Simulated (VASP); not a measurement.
Data:

```yaml
crystal:
  lattice:
    - [2.92055, 0.00000, 0.00000]
    - [0.00000, 2.92055, 0.00000]
    - [0.00000, 0.00000, 2.92055]
  atoms:
    - { symbol: Zn, position: [0.50572, 0.48589, 0.49948] }
    - { symbol: Cu, position: [0.99428, 0.01411, 0.00052] }
```

All values below come from PBE GGA, VASP's PBE PAW potentials (set 64) (plane waves; VASP). Settings: 300 eV cut-off, 9×9×9 Γ-centred mesh, Gaussian smearing of 0.27 eV, potentials Zn Cu.

At this cut-off the stress carries a Pulay error, which pulls relaxed volumes low.

### Question
Which forces act on the atoms, in eV/Å?

### Answer

| atom | Fx | Fy | Fz |
|---|---|---|---|
| Zn1 | -0.190 | 0.450 | 0.017 |
| Cu2 | 0.190 | -0.450 | -0.017 |

### Question
Give the stress tensor in GPa (positive for a compressed cell).

### Answer

```
 5.34  -0.35  -0.01
-0.35   4.90   0.03
-0.01   0.03   5.43
```
The pressure is its mean diagonal, 5.22 GPa.

The structure comes from a computed database's ZnCu entry; how it stands against other phases isn't given here. The cell was not relaxed at this level, atoms are displaced from their ideal sites. The electron count is odd and the run is not spin-polarised, which forces a metal.
